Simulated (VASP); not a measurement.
# SiC (Moissanite 3C): gap against volume and shear, part 2 of 4

Aim: follow the gap and pressure of SiC (Moissanite 3C) through compression, expansion and shear. All runs use LDA. Left out of this account: at least 1 further run (self-consistent run: a reference on another mesh). The start is a cell from a database of measured crystal structures.

VASP 6.6.1; LDA; plane waves and PAW (Si, C).

So far, least gap on mesh and path (eV): step 2 (bands, cell as listed) 1.30.

**3. Bands, volume times 1.04**

The cell is expanded evenly, with fractional positions held.

INCAR reads:

```
SYSTEM = SiC
PREC = Accurate
ENCUT = 520
EDIFF = 1E-06
NELM = 100
ISMEAR = -1
SIGMA = 0.05
LREAL = .FALSE.
ALGO = Normal
GGA = CA
NBANDS = 16
LORBIT = 11
LWAVE = .FALSE.
LCHARG = .FALSE.
KPAR = 2
```

POSCAR reads:

```
SiC
1.0
    0.0000000000      2.2076743409      2.2076743409
    2.2076743409      0.0000000000      2.2076743409
    2.2076743409      2.2076743409      0.0000000000
Si C
1 1
Direct
    0.0000000000      0.0000000000      0.0000000000
    0.2500000000      0.2500000000      0.2500000000
```

KPOINTS reads:

```
Automatic mesh
0
Gamma
9 9 9
0 0 0
```

KPOINTS_OPT reads:

```
Line mode
16
Line-mode
Reciprocal
  0.00000000   0.00000000   0.00000000 GAMMA
  0.50000000   0.00000000   0.50000000 X

  0.50000000   0.00000000   0.50000000 X
  0.50000000   0.25000000   0.75000000 W

  0.50000000   0.25000000   0.75000000 W
  0.37500000   0.37500000   0.75000000 K

  0.37500000   0.37500000   0.75000000 K
  0.00000000   0.00000000   0.00000000 GAMMA

  0.00000000   0.00000000   0.00000000 GAMMA
  0.50000000   0.50000000   0.50000000 L

  0.50000000   0.50000000   0.50000000 L
  0.62500000   0.25000000   0.62500000 U

  0.62500000   0.25000000   0.62500000 U
  0.50000000   0.25000000   0.75000000 W

  0.50000000   0.25000000   0.75000000 W
  0.50000000   0.50000000   0.50000000 L

  0.50000000   0.50000000   0.50000000 L
  0.37500000   0.37500000   0.75000000 K

  0.62500000   0.25000000   0.62500000 U
  0.50000000   0.00000000   0.50000000 X
```

PAW data sets: Si and C (LDA family, release 64).

The run is started by

```bash
$ mpirun -np 2 vasp_std
```

Output:

```text
[... set-up lines as in an earlier step ...]
 entering main loop
       N       E                     dE             d eps       ncg     rms          rms(c)
DAV:   1     0.603616001600E+00    0.60362E+00   -0.36636E+03  1176   0.418E+02
DAV:   2    -0.180887767827E+02   -0.18692E+02   -0.18015E+02  1552   0.913E+01
DAV:   3    -0.185139016285E+02   -0.42512E+00   -0.42479E+00  1304   0.102E+01
DAV:   4    -0.185149651288E+02   -0.10635E-02   -0.10635E-02  1504   0.675E-01
DAV:   5    -0.185149687210E+02   -0.35922E-05   -0.35922E-05  1296   0.346E-02    0.865E+00
DAV:   6    -0.166718812856E+02    0.18431E+01   -0.58644E+00  1448   0.797E+00    0.358E+00
DAV:   7    -0.166177707728E+02    0.54111E-01   -0.35370E-01  1528   0.258E+00    0.180E+00
DAV:   8    -0.165971560459E+02    0.20615E-01   -0.22799E-02  1336   0.712E-01    0.164E-01
DAV:   9    -0.165965472387E+02    0.60881E-03   -0.30289E-03  1440   0.213E-01    0.862E-02
DAV:  10    -0.165965603729E+02   -0.13134E-04   -0.12991E-04  1312   0.553E-02    0.312E-02
DAV:  11    -0.165965609575E+02   -0.58460E-06   -0.12889E-06  1480   0.570E-03
   1 F= -.16596561E+02 E0= -.16596561E+02  d E =-.957038E-08
 Start KPOINTS_OPT (optional k-point list driver)
k-point batch [1-35\160]
       N       E                     dE             ncg
DAV:   1     0.114654345754E+04   -0.92487E+04     1144
DAV:   2     0.542737002638E+03   -0.60381E+03     1552
DAV:   3     0.528995405273E+03   -0.13742E+02     1288
DAV:   4     0.528961856273E+03   -0.33549E-01     1480
DAV:   5     0.528961751412E+03   -0.10486E-03     1296
DAV:   6     0.528961750974E+03   -0.43781E-06     1416
[...]
k-point batch [141-160\160]
       N       E                     dE             ncg
DAV:   1     0.565610222697E+04   -0.72035E+04      656
DAV:   2     0.528368199660E+04   -0.37242E+03      880
DAV:   3     0.527622784216E+04   -0.74542E+01      824
DAV:   4     0.527621119704E+04   -0.16645E-01      792
DAV:   5     0.527621114574E+04   -0.51303E-04      848
DAV:   6     0.527621114551E+04   -0.22579E-06      768
```

It took 7 s on 2 MPI ranks of Intel Xeon Platinum 8559C (Emerald Rapids), shared host; peak memory 0.25 GiB.

OUTCAR, selected parts (step 3):

```text
  LATTYP: Found a face centered cubic cell.
 ALAT       =     4.4153486818

The static configuration has the point symmetry T_d .

 Found     35 irreducible k-points:

   ENCUT  =  520.0 eV  38.22 Ry    6.18 a.u.   5.81  5.81  5.81*2*pi/ulx,y,z

   NELECT =       8.0000    total number of electrons

 E-fermi :   8.3531

 k-point     1 :       0.0000    0.0000    0.0000
  band No.  band energies     occupation
      1      -7.3908      2.00000
      2       7.6218      2.00000
      3       7.6218      2.00000
      4       7.6218      2.00000
      5      13.4531      0.00000
      6      14.5505      0.00000
      7      14.5505      0.00000
      8      14.5505      0.00000
      9      21.8573      0.00000
    ...

 k-point     2 :       0.1111    0.0000    0.0000
  band No.  band energies     occupation
      1      -7.1564      2.00000
      2       6.4274      2.00000
      3       7.4598      2.00000
      4       7.4598      2.00000
      5      13.7223      0.00000
      6      14.8339      0.00000
      7      14.8339      0.00000
      8      14.8928      0.00000
      9      20.8018      0.00000
    ...

  Total       -1.5783012     -1.5783012     -1.5783012     -0.0000000      0.0000000     -0.0000000
  in kB     -117.5074644   -117.5074644   -117.5074644     -0.0000000      0.0000000     -0.0000000
  external PRESSURE =    -117.5074644 kB  Pullay stress =       0.0000000 kB

  energy-cutoff  :      520.00
  volume of cell :       21.52
      direct lattice vectors                 reciprocal lattice vectors
     0.000000000  2.207674341  2.207674341    -0.226482679  0.226482679  0.226482679
     2.207674341  0.000000000  2.207674341     0.226482679 -0.226482679  0.226482679
     2.207674341  2.207674341  0.000000000     0.226482679  0.226482679 -0.226482679

 POSITION                                       TOTAL-FORCE (eV/Angst)
 -----------------------------------------------------------------------------------
      0.00000      0.00000      0.00000         0.000000      0.000000      0.000000
      1.10384      1.10384      1.10384        -0.000000     -0.000000     -0.000000
 -----------------------------------------------------------------------------------
    total drift:                                0.000000      0.000000      0.000000

  FREE ENERGIE OF THE ION-ELECTRON SYSTEM (eV)
  ---------------------------------------------------
  free  energy   TOTEN  =       -16.5965609575 eV

  energy  without entropy=      -16.5965609479  energy(sigma->0) =      -16.59656095

 total charge
# of ion       s       p       d       tot
------------------------------------------
    1        0.710   0.954   0.000   1.664
    2        0.824   1.674   0.000   2.497
--------------------------------------------------
tot          1.534   2.627   0.000   4.161

[... 4 parts as in an earlier step ...]

[... 6 further parts left out ...]
```

Numbers from this step:

```yaml
free_energy_toten: -16.60 eV
fermi_energy: 8.353 eV
pressure: -11.75 GPa
least_gap_on_mesh_and_path: 1.336 eV
least_direct_gap_on_mesh_and_path: 4.453 eV
```

Electronic bands along the path, in eV, zero at the valence-band top; v1 is the highest filled band, c1 the lowest empty one:

```csv
point,v3,v2,v1,c1,c2,c3,c4
Γ,0.00,0.00,0.00,5.83,6.93,6.93,6.93
0.47 of the way,-2.98,-1.74,-1.74,4.13,6.31,9.79,9.79
X,-7.69,-3.12,-3.12,1.34,4.05,13.38,13.38
0.47 of the way,-7.44,-3.89,-3.87,2.80,5.50,11.65,12.86
W,-6.97,-4.85,-4.56,5.07,8.92,9.05,9.44
0.47 of the way,-7.08,-5.20,-3.58,4.20,7.75,9.92,11.03
K,-7.19,-5.39,-2.54,3.00,7.42,11.37,11.88
0.53 of the way,-4.05,-2.59,-0.44,6.60,7.29,7.77,8.56
Γ,0.00,0.00,0.00,5.83,6.93,6.93,6.93
0.53 of the way,-4.58,-0.66,-0.66,5.53,7.53,7.53,9.07
L,-8.34,-1.04,-1.04,5.04,6.97,6.97,9.70
0.53 of the way,-7.76,-3.55,-1.76,4.44,7.87,8.83,10.57
U,-7.19,-5.39,-2.54,3.00,7.42,11.37,11.88
0.47 of the way,-7.10,-5.24,-3.39,3.98,7.66,10.11,11.27
W,-6.97,-4.85,-4.56,5.07,8.92,9.05,9.44
0.47 of the way,-7.59,-3.86,-2.37,5.04,7.03,9.90,10.54
L,-8.34,-1.04,-1.04,5.04,6.97,6.97,9.70
0.47 of the way,-7.89,-3.10,-1.63,4.71,7.49,8.44,10.62
K,-7.19,-5.39,-2.54,3.00,7.42,11.37,11.88
jump to U,-7.19,-5.39,-2.54,3.00,7.42,11.37,11.88
0.47 of the way,-7.52,-4.22,-2.95,2.11,5.14,12.68,12.89
X,-7.69,-3.12,-3.12,1.34,4.05,13.38,13.38
```

Of the projections kept (Si, C), the largest for each band there, as a share of the weight inside these atoms' spheres; weight between the spheres isn't counted:

| point | v3 | v2 | v1 | c1 | c2 | c3 | c4 |
| --- | --- | --- | --- | --- | --- | --- | --- |
| Γ | C 0.89 | C 0.89 | C 0.89 | C 0.77 | Si 0.98 | Si 0.98 | Si 0.98 |
| X | Si 0.66 | C 0.58 | C 0.58 | Si 0.52 | Si 0.87 | C 0.59 | C 0.59 |
| W | Si 0.70 | C 0.62 | Si 0.53 | C 0.98 | C 0.56 | Si 0.69 | Si 0.73 |
| K | Si 0.67 | C 0.52 | C 0.61 | Si 0.54 | C 0.55 | C 0.51 | C 0.64 |
| Γ | C 0.89 | C 0.89 | C 0.89 | C 0.77 | Si 0.98 | Si 0.98 | Si 0.98 |
| L | Si 0.61 | C 0.73 | C 0.73 | Si 0.58 | Si 0.90 | Si 0.90 | C 0.93 |

The electronic bands as a text plot (rows in eV, shown from -8.0 to 6.9 only):

```
    6.6 |++++       +         +++++       ++         +++ ++   +
    6.0 |+++ +               +   +++++
    5.4 |     +    +        +         +++ ++      +  +++ ++
    4.8 |   +  +     ++    +             +  +    + ++   +  +   +
    4.1 |       +++ +  +  +                  +                  +
    3.5 |    +          ++                    + +           +
    2.9 |     +                                +             ++
    2.3 |      +   +                                           +
    1.6 |       +++                                             +
    1.0 |
    0.4 |
   -0.2 |**                   ********
   -0.8 | **                 *  *     *****             *
   -1.5 |  **              **  **   *      **         ** ***
   -2.1 |   ***          **   *            * **      *    * *
   -2.7 |      *        *      *               *      *      ***
   -3.3 |    *  ***    *     **      *      *   *   **     *    *
   -4.0 |          *        *                    * *           *
   -4.6 |     *     ***    * *        *      *    * *       *
   -5.2 |             *** *                   **** *         **
   -5.8 |      *         *  *          *
   -6.4 |                  *
   -7.1 |       *   *******             *     *******       ***
   -7.7 |        ***                        **       *     *   **
         Γ       X    W  K        Γ      L     U  W     L   K|U X
```

The gap is 1.34 eV, indirect, from Γ to X. That is +0.03 eV from the cell as listed. The pressure is -11.75 GPa.

**4. Bands, volume times 1.08**

The cell is expanded evenly, with fractional positions held.

INCAR is that of step 3.

POSCAR reads:

```
SiC
1.0
    0.0000000000      2.2356225527      2.2356225527
    2.2356225527      0.0000000000      2.2356225527
    2.2356225527      2.2356225527      0.0000000000
Si C
1 1
Direct
    0.0000000000      0.0000000000      0.0000000000
    0.2500000000      0.2500000000      0.2500000000
```

KPOINTS is that of step 3.

KPOINTS_OPT is that of step 3.

The run is started by

```bash
$ mpirun -np 2 vasp_std
```

Output:

```text
[... set-up lines as in an earlier step ...]
 entering main loop
       N       E                     dE             d eps       ncg     rms          rms(c)
DAV:   1     0.206311753964E+01    0.20631E+01   -0.36893E+03  1168   0.422E+02
DAV:   2    -0.178235449849E+02   -0.19887E+02   -0.19129E+02  1504   0.915E+01
DAV:   3    -0.183303417743E+02   -0.50680E+00   -0.50623E+00  1336   0.111E+01
DAV:   4    -0.183317192630E+02   -0.13775E-02   -0.13775E-02  1528   0.768E-01
DAV:   5    -0.183317240547E+02   -0.47917E-05   -0.47917E-05  1304   0.406E-02    0.828E+00
DAV:   6    -0.165854076449E+02    0.17463E+01   -0.58309E+00  1432   0.779E+00    0.339E+00
DAV:   7    -0.165403689751E+02    0.45039E-01   -0.31469E-01  1496   0.244E+00    0.173E+00
DAV:   8    -0.165198318788E+02    0.20537E-01   -0.22225E-02  1336   0.698E-01    0.166E-01
DAV:   9    -0.165192108880E+02    0.62099E-03   -0.31332E-03  1464   0.212E-01    0.863E-02
DAV:  10    -0.165192273394E+02   -0.16451E-04   -0.13510E-04  1312   0.559E-02    0.290E-02
DAV:  11    -0.165192279406E+02   -0.60115E-06   -0.11992E-06  1480   0.557E-03
   1 F= -.16519228E+02 E0= -.16519228E+02  d E =-.769314E-08
 Start KPOINTS_OPT (optional k-point list driver)
k-point batch [1-35\160]
       N       E                     dE             ncg
DAV:   1     0.110869863627E+04   -0.90120E+04     1144
DAV:   2     0.455358834293E+03   -0.65334E+03     1496
DAV:   3     0.439959847177E+03   -0.15399E+02     1328
DAV:   4     0.439921784696E+03   -0.38062E-01     1456
DAV:   5     0.439921660811E+03   -0.12389E-03     1384
DAV:   6     0.439921660271E+03   -0.53922E-06     1336
[...]
k-point batch [141-160\160]
       N       E                     dE             ncg
DAV:   1     0.546187434950E+04   -0.67552E+04      656
DAV:   2     0.509434831803E+04   -0.36753E+03      872
DAV:   3     0.508593030078E+04   -0.84180E+01      824
DAV:   4     0.508590987071E+04   -0.20430E-01      808
DAV:   5     0.508590980581E+04   -0.64892E-04      808
DAV:   6     0.508590980552E+04   -0.29281E-06      808
```

Run time: 7.6 s. Hardware: 2 MPI ranks; peak memory 0.26 GiB; 14 s of CPU time.

OUTCAR, selected parts (step 4):

```text
  LATTYP: Found a face centered cubic cell.
 ALAT       =     4.4712451054

The static configuration has the point symmetry T_d .

 Found     35 irreducible k-points:

   ENCUT  =  520.0 eV  38.22 Ry    6.18 a.u.   5.88  5.88  5.88*2*pi/ulx,y,z

   NELECT =       8.0000    total number of electrons

 E-fermi :   7.9512

 k-point     1 :       0.0000    0.0000    0.0000
  band No.  band energies     occupation
      1      -7.5176      2.00000
      2       7.2095      2.00000
      3       7.2095      2.00000
      4       7.2095      2.00000
      5      12.6019      0.00000
      6      13.8952      0.00000
      7      13.8952      0.00000
      8      13.8952      0.00000
      9      21.2349      0.00000
    ...

 k-point     2 :       0.1111    0.0000    0.0000
  band No.  band energies     occupation
      1      -7.2900      2.00000
      2       6.0198      2.00000
      3       7.0489      2.00000
      4       7.0489      2.00000
      5      12.9321      0.00000
      6      14.1726      0.00000
      7      14.1726      0.00000
      8      14.1837      0.00000
      9      20.2120      0.00000
    ...

  Total       -2.5214772     -2.5214772     -2.5214772      0.0000000      0.0000000     -0.0000000
  in kB     -180.7757566   -180.7757566   -180.7757566      0.0000000      0.0000000     -0.0000000
  external PRESSURE =    -180.7757566 kB  Pullay stress =       0.0000000 kB

  energy-cutoff  :      520.00
  volume of cell :       22.35
      direct lattice vectors                 reciprocal lattice vectors
     0.000000000  2.235622553  2.235622553    -0.223651349  0.223651349  0.223651349
     2.235622553  0.000000000  2.235622553     0.223651349 -0.223651349  0.223651349
     2.235622553  2.235622553  0.000000000     0.223651349  0.223651349 -0.223651349

 POSITION                                       TOTAL-FORCE (eV/Angst)
 -----------------------------------------------------------------------------------
      0.00000      0.00000      0.00000        -0.000000     -0.000000     -0.000000
      1.11781      1.11781      1.11781         0.000000      0.000000      0.000000
 -----------------------------------------------------------------------------------
    total drift:                                0.000000      0.000000      0.000000

  FREE ENERGIE OF THE ION-ELECTRON SYSTEM (eV)
  ---------------------------------------------------
  free  energy   TOTEN  =       -16.5192279406 eV

  energy  without entropy=      -16.5192279329  energy(sigma->0) =      -16.51922794

 total charge
# of ion       s       p       d       tot
------------------------------------------
    1        0.708   0.927   0.000   1.635
    2        0.821   1.639   0.000   2.460
--------------------------------------------------
tot          1.529   2.566   0.000   4.095

[... 4 parts as in an earlier step ...]

[... 6 further parts left out ...]
```

This step gave:

```
free energy (TOTEN)               : -16.52 eV
Fermi energy                      : 7.951 eV
pressure                          : -18.08 GPa
least gap on mesh and path        : 1.365 eV
least direct gap on mesh and path : 4.409 eV
```

Electronic bands along the path, in eV, zero at the valence-band top; v1 is the highest filled band, c1 the lowest empty one:

| point | v3 | v2 | v1 | c1 | c2 | c3 | c4 |
| --- | --- | --- | --- | --- | --- | --- | --- |
| Γ | 0.00 | 0.00 | 0.00 | 5.39 | 6.69 | 6.69 | 6.69 |
| 0.47 of the way | -3.00 | -1.70 | -1.70 | 4.00 | 6.11 | 9.47 | 9.47 |
| X | -7.58 | -3.04 | -3.04 | 1.36 | 3.93 | 12.96 | 12.96 |
| 0.47 of the way | -7.34 | -3.78 | -3.76 | 2.79 | 5.33 | 11.30 | 12.44 |
| W | -6.92 | -4.68 | -4.42 | 5.02 | 8.53 | 8.75 | 9.28 |
| 0.47 of the way | -7.01 | -5.03 | -3.48 | 4.14 | 7.50 | 9.60 | 10.72 |
| K | -7.11 | -5.21 | -2.49 | 2.96 | 7.20 | 11.05 | 11.49 |
| 0.53 of the way | -4.01 | -2.53 | -0.44 | 6.35 | 6.98 | 7.52 | 8.30 |
| Γ | 0.00 | 0.00 | 0.00 | 5.39 | 6.69 | 6.69 | 6.69 |
| 0.47 of the way | -3.77 | -0.54 | -0.54 | 5.34 | 7.33 | 7.33 | 8.40 |
| L | -8.15 | -1.03 | -1.03 | 4.71 | 6.82 | 6.82 | 9.49 |
| 0.53 of the way | -7.60 | -3.49 | -1.73 | 4.35 | 7.57 | 8.62 | 10.22 |
| U | -7.11 | -5.21 | -2.49 | 2.96 | 7.20 | 11.05 | 11.49 |
| 0.47 of the way | -7.03 | -5.07 | -3.30 | 3.93 | 7.42 | 9.79 | 10.95 |
| W | -6.92 | -4.68 | -4.42 | 5.02 | 8.53 | 8.75 | 9.28 |
| 0.47 of the way | -7.43 | -3.80 | -2.31 | 4.96 | 6.77 | 9.55 | 10.28 |
| L | -8.15 | -1.03 | -1.03 | 4.71 | 6.82 | 6.82 | 9.49 |
| 0.47 of the way | -7.72 | -3.06 | -1.60 | 4.60 | 7.21 | 8.24 | 10.28 |
| K | -7.11 | -5.21 | -2.49 | 2.96 | 7.20 | 11.05 | 11.49 |
| jump to U | -7.11 | -5.21 | -2.49 | 2.96 | 7.20 | 11.05 | 11.49 |
| 0.47 of the way | -7.42 | -4.10 | -2.88 | 2.11 | 4.99 | 12.30 | 12.47 |
| X | -7.58 | -3.04 | -3.04 | 1.36 | 3.93 | 12.96 | 12.96 |

Of the projections kept (Si, C), the largest for each band there, as a share of the weight inside these atoms' spheres; weight between the spheres isn't counted:

| point | v3 | v2 | v1 | c1 | c2 | c3 | c4 |
| --- | --- | --- | --- | --- | --- | --- | --- |
| Γ | C 0.89 | C 0.89 | C 0.89 | C 0.76 | Si 0.98 | Si 0.98 | Si 0.98 |
| X | Si 0.67 | C 0.59 | C 0.59 | Si 0.53 | Si 0.84 | C 0.59 | C 0.59 |
| W | Si 0.71 | C 0.62 | Si 0.53 | C 0.97 | C 0.57 | Si 0.70 | Si 0.75 |
| K | Si 0.68 | C 0.53 | C 0.62 | Si 0.55 | C 0.57 | Si 0.50 | C 0.63 |
| Γ | C 0.89 | C 0.89 | C 0.89 | C 0.76 | Si 0.98 | Si 0.98 | Si 0.98 |
| L | Si 0.61 | C 0.72 | C 0.72 | Si 0.58 | Si 0.88 | Si 0.88 | C 0.93 |

The electronic bands as a text plot (rows in eV, shown from -8.0 to 6.7 only):

```
    6.4 |++++       +         +++++        +         +++ ++   +
    5.8 |+++ +               +  ++ +++
    5.2 |     +    +  +     +     +   ++   +      ++++++ ++
    4.5 |   +  +     +     +            +++ +    +      +  +   +
    3.9 |       +++ +  +  +                  +  +           +   +
    3.3 |    +          ++                    +              +
    2.7 |     +    +                           +              +
    2.1 |      +                                               +
    1.5 |       +++                                             +
    0.9 |
    0.3 |                       ***
   -0.4 |**                  ***** ****
   -1.0 | **                *   *      *****           ***
   -1.6 |   *              *   *    *      **         ** ***
   -2.2 |   ***          **   *              **      **   * **
   -2.8 |      ***      *    * *     *      *  *    *         ***
   -3.4 |    *    **   *      *                 *  * *     *    *
   -4.0 |     *     * *     *                *   *             *
   -4.6 |            **    * *        *          ****       * *
   -5.2 |              ****                   ***            *
   -5.9 |      *            *          *
   -6.5 |                  *
   -7.1 |       *   *******             *    ********       ***
   -7.7 |        ***                        *        **   **   **
         Γ       X    W  K        Γ      L     U  W     L   K|U X
```

The gap is 1.36 eV, indirect, from Γ to X. That is +0.06 eV from the cell as listed. The pressure is -18.08 GPa.

[end of part 2 of 4]

[Lines on the potential files, build, host, timing and source positions are cut from VASP's logs without a mark.]

[Logs are printed without paths, hosts, clocks, repeated set-up lines and the standing remarks that a program may print on its own settings, such as how far it seeks lower states.]

[Hosts, paths, dates, database ids (printed as entryN), source tags and the programs' standing remarks are cut or masked in the printed files.]

[A measured line is paired with the nearest computed mode of its activity, which favours agreement.]

[In band tables of VASP the shares of atoms and orbitals are scaled to a sum of 1 inside the atoms' spheres.]
